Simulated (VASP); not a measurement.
# Settings for BHSeCl₂: molecular dynamics at constant energy

BHSeCl₂, molecule in box, 5 atoms in the cell. PBE, molecular dynamics; PAW potentials Cl, B, Se, H (PBE set). VASP 6.6.1.

Wanted: spread of the conserved energy within 1 meV/atom.

Ensemble: NVE; Temperature set (K): 1000; Hydrogen mass (amu): natural.

POSCAR:
```
BHSeCl2
1.0
   12.0000000000      0.0000000000      0.0000000000
    0.0000000000     13.0000000000      0.0000000000
    0.0000000000      0.0000000000     13.0000000000
Cl B Se H
2 1 1 1
Direct
    0.5305458300      0.5231000000      0.6193730800
    0.5965708300      0.3684153800      0.4572961500
    0.5261291700      0.4805846200      0.4922346200
    0.4458208300      0.5523846200      0.3858576900
    0.4055958300      0.6348153800      0.4535346200
```

## Time step (fs)

| Time step (fs) | Spread of the conserved energy (meV/atom) | Time (s) |
|---|---|---|
| 3 | 8.8 | 51 |
| 2 | 2.7 | 64 |
| 1.5 | 1.5 | 70 |
| 1 | 0.7 | 83 |
| 0.75 | 0.4 | 93 |
| 0.5 | 0.2 | 132 |
| 0.25 (reference) | 0.1 | 224 |

Chosen: 1, the loosest value from which every tighter one stays within the tolerance.

## All choices together

| Input | Spread of the conserved energy (meV/atom) | Time (s) |
|---|---|---|
| chosen settings | 0.7 | 83 |
| reference settings throughout | 0.1 | 224 |

The tolerance is met.

## The input

INCAR:
```
SYSTEM = BHSeCl2
GGA      = PE             ! functional
PREC     = Normal         ! precision mode
ENCUT    = 320            ! plane-wave cutoff, eV
EDIFF    = 1E-6           ! SCF threshold, eV
NELMIN   = 4            
NELM     = 60             ! most SCF steps
ALGO     = Normal         ! electronic algorithm
LREAL    = Auto         
LASPH    = .TRUE.         ! aspherical terms in the spheres
ISMEAR   = 0              ! smearing method
SIGMA    = 0.05           ! smearing width, eV
ISYM     = 0            
LWAVE    = .FALSE.        ! write WAVECAR
LCHARG   = .FALSE.        ! write CHGCAR
IBRION   = 0              ! ionic algorithm
NSW      = 40             ! ionic steps
POTIM    = 1.0            ! step
TEBEG    = 1000         
MDALGO   = 1            
ANDERSEN_PROB= 0.0          
ISIF     = 0              ! what is computed and relaxed
RANDOM_SEED= 3132 0 0     
NCORE    = 4             
```

KPOINTS:
```
k-points
0
Gamma
  1 1 1
```

Commands:
```
cat potpaw_PBE.64/Cl/POTCAR potpaw_PBE.64/B/POTCAR potpaw_PBE.64/Se/POTCAR potpaw_PBE.64/H/POTCAR > POTCAR
mpirun -np 4 vasp_gam > vasp.out
```

Limits: 40 fs of 5 atoms are too short for converged averages.

The chosen input took VASP 6.6.1 83 s on 4 cores (Intel Xeon 6975P-C (Granite Rapids)), a shared host.

## An input that fails: time step far too long

It runs to its end, but gives no usable result.

Changed tags against the starting input:
```
- NSW = 80
- POTIM = 0.5
+ NSW = 20
+ POTIM = 5
```
